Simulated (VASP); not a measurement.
# Ag43Sb (a cell with a defect) in VASP: single point with PBE

Aim: the single point of Ag43Sb (a cell with a defect) with PBE.

Everything below comes from runs of VASP 6.6.1. Logs are shortened: lines on timing, memory, paths and dates and some standing lists are left out, and cuts for length are marked.

## 1. The cell of the first run

The cell holds a defect, 44 atoms: a = 5.779 Å, b = 5.779 Å, c = 26.004 Å, α = 86.82°, β = 93.18°, γ = 120.00°.

## 2. Single point, PBE

INCAR reads:

```
ALGO = Normal
EDIFF = 1E-6
ENCUT = 520
GGA = PE
ISIF = 2
ISMEAR = -1
KPAR = 4
LASPH = True
LCHARG = False
LREAL = Auto
LWAVE = False
NBANDS = 267
NELM = 60
PREC = Accurate
SIGMA = 0.1
```

KPOINTS reads:

```
k-points
0
Gamma
  4 4 1
```

POSCAR reads:

```
Ag43Sb
1.0
    5.7787594586      0.0000000000      0.0000000000
   -2.8893797293      5.0045524935      0.0000000000
   -1.4446898646      0.8340920822     25.9508553696
Ag Sb
43 1
Direct
    0.0075757576      0.9924242424      0.0454545455
    0.0075757576      0.4924242424      0.0454545455
    0.5075757576      0.9924242424      0.0454545455
    0.5075757576      0.4924242424      0.0454545455
    0.1893939394      0.3106060606      0.1363636364
    0.1893939394      0.8106060606      0.1363636364
    0.6893939394      0.3106060606      0.1363636364
    0.6893939394      0.8106060606      0.1363636364
    0.3712121212      0.1287878788      0.2272727273
    0.3712121212      0.6287878788      0.2272727273
    0.8712121212      0.1287878788      0.2272727273
    0.8712121212      0.6287878788      0.2272727273
    0.0530303030      0.9469696970      0.3181818182
    0.0530303030      0.4469696970      0.3181818182
    0.5530303030      0.9469696970      0.3181818182
    0.5530303030      0.4469696970      0.3181818182
    0.2348484848      0.2651515152      0.4090909091
    0.2348484848      0.7651515152      0.4090909091
    0.7348484848      0.2651515152      0.4090909091
    0.7348484848      0.7651515152      0.4090909091
    0.4166666667      0.5833333333      0.5000000000
    0.9166666667      0.0833333333      0.5000000000
    0.9166666667      0.5833333333      0.5000000000
    0.0984848485      0.9015151515      0.5909090909
    0.0984848485      0.4015151515      0.5909090909
    0.5984848485      0.9015151515      0.5909090909
    0.5984848485      0.4015151515      0.5909090909
    0.2803030303      0.2196969697      0.6818181818
    0.2803030303      0.7196969697      0.6818181818
    0.7803030303      0.2196969697      0.6818181818
    0.7803030303      0.7196969697      0.6818181818
    0.4621212121      0.0378787879      0.7727272727
    0.4621212121      0.5378787879      0.7727272727
    0.9621212121      0.0378787879      0.7727272727
    0.9621212121      0.5378787879      0.7727272727
    0.1439393939      0.8560606061      0.8636363636
    0.1439393939      0.3560606061      0.8636363636
    0.6439393939      0.8560606061      0.8636363636
    0.6439393939      0.3560606061      0.8636363636
    0.3257575758      0.1742424242      0.9545454545
    0.3257575758      0.6742424242      0.9545454545
    0.8257575758      0.1742424242      0.9545454545
    0.8257575758      0.6742424242      0.9545454545
    0.4166666667      0.0833333333      0.5000000000
```

Potentials or basis: VASP PAW PBE potentials, release 64 (Ag, Sb).

On the command line:

```
$ cat potpaw_PBE.64/Ag/POTCAR potpaw_PBE.64/Sb/POTCAR > POTCAR
$ mpirun -np 4 vasp_std > vasp.out
```

OUTCAR:

```text
EDIFF = 1E-6
   ENCUT = 520
   GGA = PE
   ISIF = 2
   ISMEAR = -1
   LASPH = True
   LREAL = Auto
   NELM = 60
   PREC = Accurate

 ion  position               nearest neighbor table
   1  0.008  0.992  0.045-   6 2.89   5 2.89   8 2.89   4 2.89   2 2.89   2 2.89   4 2.89   3 2.89
                             3 2.89  42 2.89  43 2.89  40 2.89
   2  0.008  0.492  0.045-   5 2.89   6 2.89   7 2.89   3 2.89   1 2.89   1 2.89   3 2.89   4 2.89
                             4 2.89  43 2.89  42 2.89  41 2.89
   3  0.508  0.992  0.045-   8 2.89   7 2.89   6 2.89   4 2.89   2 2.89   4 2.89   2 2.89   1 2.89
                             1 2.89  40 2.89  41 2.89  42 2.89
   4  0.508  0.492  0.045-   7 2.89   8 2.89   5 2.89   3 2.89   1 2.89   3 2.89   1 2.89   2 2.89
                             2 2.89  41 2.89  40 2.89  43 2.89
   5  0.189  0.311  0.136-   2 2.89   9 2.89  10 2.89   1 2.89  11 2.89   4 2.89   8 2.89   6 2.89
                             6 2.89   8 2.89   7 2.89   7 2.89
   6  0.189  0.811  0.136-   1 2.89  10 2.89   9 2.89   2 2.89  12 2.89   3 2.89   7 2.89   5 2.89
                             5 2.89   7 2.89   8 2.89   8 2.89
   7  0.689  0.311  0.136-   4 2.89  11 2.89  12 2.89   3 2.89   9 2.89   2 2.89   8 2.89   6 2.89
                             8 2.89   6 2.89   5 2.89   5 2.89
   8  0.689  0.811  0.136-   3 2.89  12 2.89  11 2.89   4 2.89  10 2.89   1 2.89   7 2.89   5 2.89
                             7 2.89   5 2.89   6 2.89   6 2.89
   9  0.371  0.129  0.227-   5 2.89  15 2.89   6 2.89  16 2.89   7 2.89  13 2.89  12 2.89  10 2.89
[... 57 lines left out ...]
  38  0.644  0.856  0.864-  42 2.89  41 2.89  32 2.89  33 2.89  34 2.89  37 2.89  39 2.89  39 2.89
                            37 2.89  36 2.89  36 2.89  43 2.89
  39  0.644  0.356  0.864-  43 2.89  40 2.89  33 2.89  32 2.89  35 2.89  36 2.89  38 2.89  38 2.89
                            36 2.89  37 2.89  37 2.89  42 2.89
  40  0.326  0.174  0.955-  36 2.89  39 2.89  41 2.89  43 2.89  41 2.89  43 2.89  42 2.89  42 2.89
                            37 2.89   3 2.89   4 2.89   1 2.89
  41  0.326  0.674  0.955-  37 2.89  38 2.89  40 2.89  42 2.89  40 2.89  42 2.89  43 2.89  43 2.89
                            36 2.89   4 2.89   3 2.89   2 2.89
  42  0.826  0.174  0.955-  38 2.89  37 2.89  41 2.89  43 2.89  43 2.89  41 2.89  40 2.89  40 2.89
                            39 2.89   1 2.89   2 2.89   3 2.89
  43  0.826  0.674  0.955-  39 2.89  36 2.89  40 2.89  42 2.89  42 2.89  40 2.89  41 2.89  41 2.89
                            38 2.89   2 2.89   1 2.89   4 2.89
  44  0.417  0.083  0.500-  18 2.89  19 2.89  26 2.89  27 2.89  24 2.89  23 2.89  21 2.89  21 2.89
                            23 2.89  22 2.89  22 2.89  17 2.89

  LATTYP: Found a base centered monoclinic cell.
 ALAT       =    10.0091049870
 B/A-ratio  =     0.5773502692
 C/A-ratio  =     2.5980762113
 COS(beta)  =    -0.0641500299

  Lattice vectors:

 A1 = (   2.8893797293,  -5.0045524935,   0.0000000000)
 A2 = (   5.7787594586,   0.0000000000,   0.0000000000)
 A3 = (  -1.4446898646,   0.8340920822,  25.9508553696)

Analysis of symmetry for initial positions (statically):
=====================================================================
 Subroutine PRICEL returns:
 Original cell was already a primitive cell.

 Routine SETGRP: Setting up the symmetry group for a
 base centered monoclinic supercell.

 Subroutine GETGRP returns: Found  4 space group operations
 (whereof  1 operations were pure point group operations)
 out of a pool of  4 trial point group operations.

The static configuration has the point symmetry C_1 .
 The point group associated with its full space group is C_2h.

Analysis of symmetry for dynamics (positions and initial velocities):
=====================================================================
 Subroutine PRICEL returns:
 Original cell was already a primitive cell.

 Routine SETGRP: Setting up the symmetry group for a
 base centered monoclinic supercell.

 Subroutine GETGRP returns: Found  4 space group operations
 (whereof  1 operations were pure point group operations)
 out of a pool of  4 trial point group operations.

The dynamic configuration has the point symmetry C_1 .
 The point group associated with its full space group is C_2h.

 Subroutine INISYM returns: Found  4 space group operations
 (whereof  1 operations are pure point group operations),
 and found     1 'primitive' translations

----------------------------------------------------------------------------------------

                                     Primitive cell

  volume of cell :     750.5015

  direct lattice vectors                    reciprocal lattice vectors
[... 97 lines left out ...]
                43          43
                44          44

----------------------------------------------------------------------------------------

 KPOINTS: k-points

Automatic generation of k-mesh.
 Grid dimensions read from file:
 generate k-points for:    4    4    1

 Generating k-lattice:

  Cartesian coordinates                     Fractional coordinates (reciprocal lattice)
     0.043261880  0.024977258  0.001605599     0.250000000  0.000000000  0.000000000
     0.000000000  0.049954516 -0.001605599     0.000000000  0.250000000  0.000000000
     0.000000000  0.000000000  0.038534375     0.000000000  0.000000000  1.000000000

  Length of vectors
     0.049980313  0.049980313  0.038534375

  Shift w.r.t. Gamma in fractional coordinates (k-lattice)
     0.000000000  0.000000000  0.000000000

 Subroutine IBZKPT returns following result:
 ===========================================

 Found      7 irreducible k-points:

 Following reciprocal coordinates:
            Coordinates               Weight
  0.000000  0.000000  0.000000      1.000000
  0.250000 -0.000000 -0.000000      4.000000
  0.500000 -0.000000 -0.000000      2.000000
  0.250000  0.250000 -0.000000      2.000000
  0.500000  0.250000 -0.000000      4.000000
 -0.250000  0.250000 -0.000000      2.000000
  0.500000  0.500000 -0.000000      1.000000
   k-points           NKPTS =      7   k-points in BZ     NKDIM =      7   number of bands    NBANDS=    267
   number of dos      NEDOS =    301   number of ions     NIONS =     44
   total plane-waves  NPLWV = 451584
   dimension x,y,z NGX =    48 NGY =   48 NGZ =  196
   dimension x,y,z NGXF=    96 NGYF=   96 NGZF=  392
   ions per type =              43   1
   NGX,Y,Z   is equivalent  to a cutoff of  13.81, 13.81, 12.53 a.u.
   NGXF,Y,Z  is equivalent  to a cutoff of  27.62, 27.62, 25.06 a.u.
 SYSTEM =  unknown system
   PREC   = accura    normal or accurate (medium, high low for compatibility)
   ISTART =      0    job   : 0-new  1-cont  2-samecut
   ICHARG =      2    charge: 1-file 2-atom 10-const
   ISPIN  =      1    spin polarized calculation?
   LNONCOLLINEAR =      F non collinear calculations
   LSORBIT =      F    spin-orbit coupling
   LASPH  =      T    aspherical Exc in radial PAW
   ENCUT  =  520.0 eV  38.22 Ry    6.18 a.u.  10.74 10.74 48.35*2*pi/ulx,y,z
   NELM   =     60;   NELMIN=  2; NELMDL= -5     # of ELM steps
   EDIFF  = 0.1E-05   stopping-criterion for ELM
   LREAL  =      T    real-space projection
   EDIFFG = 0.1E-04   stopping-criterion for IOM
   NSW    =      0    number of steps for IOM
   IBRION =     -1    ionic relax: 0-MD 1-quasi-New 2-CG
   NFREE  =      0    steps in history (QN), initial steepest desc. (CG)
   ISIF   =      2    stress and relaxation
   ISYM   =      2    0-nonsym 1-usesym 2-fastsym
   POTIM  = 0.5000    time-step for ionic-motion
   TEBEG  =    0.0;   TEEND  =   0.0 temperature during run
   PSTRESS=    0.0 pullay stress
   NELECT =     478.0000    total number of electrons
   NUPDOWN=      -1.0000    fix difference up-down
   EMIN   =  10.00;   EMAX   =-10.00  energy-range for DOS
   EFERMI =   0.00;   METHOD = LEGACY
   ISMEAR =    -1;   SIGMA  =   0.10  broadening in eV -4-tet -1-fermi 0-gaus
   EFERMI_NEDOS =   21; number of points for ismear=-14 and -15
   IALGO  =     38    algorithm
   IMIX   =      4    mixing-type and parameters
     AMIX     =   0.40;   BMIX     =  1.00
     AMIX_MAG =   1.60;   BMIX_MAG =  1.00
  volume/ion in A,a.u.               =      17.06       115.11
  Fermi-wavevector in a.u.,A,eV,Ry     =   1.408533  2.661741 26.993476  1.983965
  Thomas-Fermi vector in A             =   2.530681
   LORBIT       =      0    0 simple, 1 ext, 2 COOP (PROOUT), +10 PAW based schemes
   GGA     = PE    functional components
   LHFCALC =     F    Hartree Fock is set to
   AEXX    =    0.0000 exact exchange contribution
   IVDW    =     0    specifies the selected vdW correction
   LEPSILON=     F    determine dielectric tensor
   LRPA    =     F    only Hartree local field effects (RPA)
 non-spin polarized calculation
  energy-cutoff  :      520.00
  volume of cell :      750.50
 maximum number of plane-waves:     20257
 NGX is ok and might be reduce to    48
   NGX = 21   NGY = 21   NGZ = 97

 number of electron     478.0000015 magnetization

 Free energy of the ion-electron system (eV)
  ---------------------------------------------------
  ext. energy  EPLUGINS =         0.00000000
  ---------------------------------------------------
  free energy    TOTEN  =      -119.69400457 eV

  energy without entropy =     -119.20559639  energy(sigma->0) =     -119.44980048

 E-fermi :   8.6339     XC(G=0): -12.2153

 val. band max:        8.6149996399   @ k =   0.5000   0.2500  -0.0000
 cond. band min:       8.6360720413   @ k =   0.2500  -0.0000  -0.0000
 fundamental gap:      0.0210724014
 Fermi energy:         8.6338842647

 k-point     1 :       0.0000    0.0000    0.0000
  band No.  band energies     occupation
      1      -2.7343      2.00000
      2       0.9658      2.00000
      3       1.0654      2.00000
      4       1.2973      2.00000
      5       1.5783      2.00000
      6       1.7880      2.00000
[... 1767 lines left out ...]
    250      10.6751      0.00000
    251      10.7053      0.00000
 [bands above 251 left out]

------------------------ aborting loop because EDIFF is reached ----------------------------------------

  FORCE on cell =-STRESS in cart. coord.  units (eV):
  Direction    XX          YY          ZZ          XY          YZ          ZX
  --------------------------------------------------------------------------------------
  -------------------------------------------------------------------------------------
  Total       28.0400779     28.8443648     23.2916953      0.6965329     -0.1968162      0.3408953
  in kB       59.8602125     61.5772114     49.7233223      1.4869647     -0.4201650      0.7277464
  external PRESSURE =      57.0535820 kB  Pullay stress =       0.0000000 kB

 VOLUME and BASIS-vectors are now :
 -----------------------------------------------------------------------------
  energy-cutoff  :      520.00
  volume of cell :      750.50
      direct lattice vectors                 reciprocal lattice vectors
     5.778759459  0.000000000  0.000000000     0.173047521  0.099909033  0.006422396
    -2.889379729  5.004552494  0.000000000     0.000000000  0.199818066 -0.006422396
    -1.444689865  0.834092082 25.950855370     0.000000000  0.000000000  0.038534375

 POSITION                                       TOTAL-FORCE (eV/Angst)
 -----------------------------------------------------------------------------------
     -2.88938      5.00455      1.17958         0.006017      0.001625      0.000552
     -1.44469      2.50228      1.17958        -0.000527      0.000304      0.000416
      0.00000      5.00455      1.17958        -0.007479      0.004318      0.004389
      1.44469      2.50228      1.17958         0.001601     -0.006024      0.000552
      0.00000      1.66818      3.53875        -0.000069      0.000040     -0.008903
     -1.44469      4.17046      3.53875         0.005533     -0.000932     -0.007054
[... 36 lines left out ...]
      1.44469      4.17046     24.77127         0.000527     -0.000304     -0.000416
      1.44469      0.83409     12.97543        -0.000000      0.000000     -0.000000
 -----------------------------------------------------------------------------------
    total drift:                                0.000004     -0.000002     -0.000000

  FREE ENERGIE OF THE ION-ELECTRON SYSTEM (eV)
  ---------------------------------------------------
  free  energy   TOTEN  =      -119.6940045656 eV

  energy  without entropy=     -119.2055963887  energy(sigma->0) =     -119.44980048
```

Wall time 22 min (4 MPI ranks of Intel Xeon Platinum 8375C at 2.90GHz (Ice Lake), shared host); peak memory 1.4 GiB.

What came out:

- Free energy: -119.6940 eV
- Pressure: 5.7 GPa
- Largest force: 0.357 eV/Å
- Band gap on the k mesh: zero (bands 239 and 240 overlap by 0.55 eV)

Forces on the atoms (eV/Å):
```
Ag   0.006  0.002  0.001
Ag  -0.001  0.000  0.000
Ag  -0.007  0.004  0.004
Ag   0.002 -0.006  0.001
Ag   0.000  0.000 -0.009
Ag   0.006 -0.001 -0.007
Ag   0.004 -0.004 -0.007
Ag   0.000  0.000 -0.019
Ag   0.000  0.000 -0.015
Ag  -0.006 -0.004  0.017
Ag   0.000  0.007  0.017
Ag  -0.001  0.001  0.024
Ag   0.003  0.008 -0.049
Ag  -0.001  0.001  0.001
Ag   0.006 -0.003 -0.037
Ag  -0.006 -0.007 -0.049
Ag  -0.172  0.099 -0.296
Ag  -0.013 -0.194 -0.299
Ag   0.161  0.108 -0.299
Ag   0.014 -0.008 -0.278
Ag   0.000  0.000  0.000
Ag   0.000  0.000  0.000
Ag   0.000  0.000  0.000
Ag  -0.161 -0.108  0.299
Ag  -0.014  0.008  0.278
Ag   0.172 -0.099  0.296
Ag   0.013  0.194  0.299
Ag  -0.006  0.003  0.037
Ag   0.006  0.007  0.049
Ag  -0.003 -0.008  0.049
Ag   0.001 -0.001 -0.001
Ag   0.000  0.000  0.015
Ag   0.006  0.004 -0.017
Ag   0.000 -0.007 -0.017
Ag   0.001 -0.001 -0.024
Ag  -0.004  0.004  0.007
Ag   0.000  0.000  0.019
Ag   0.000  0.000  0.009
Ag  -0.006  0.001  0.007
Ag   0.007 -0.004 -0.004
Ag  -0.002  0.006 -0.001
Ag  -0.006 -0.002 -0.001
Ag   0.001  0.000  0.000
Sb   0.000  0.000  0.000
```

Stress tensor (GPa, compression positive):
```
 5.99  0.15  0.07
 0.15  6.16 -0.04
 0.07 -0.04  4.97
```

Levels at points of the mesh, in eV from the Fermi level:
| k point | band 237 | band 238 | band 239 | band 240 | band 241 | band 242 |
| --- | --- | --- | --- | --- | --- | --- |
| (0.00, 0.00, 0.00) | 0.30 | 0.31 | 0.38 | 0.48 | 0.51 | 0.67 |
| (0.50, 0.00, 0.00) | -0.36 | -0.35 | -0.29 | -0.16 | -0.15 | 0.19 |
| (0.50, 0.50, 0.00) | -0.43 | -0.12 | -0.07 | -0.07 | 0.04 | 0.08 |

Caveat: spin-orbit coupling is left out, which moves the levels of the heavy elements.

The gap in the log of VASP goes by the Fermi energy; the results here count the filled bands.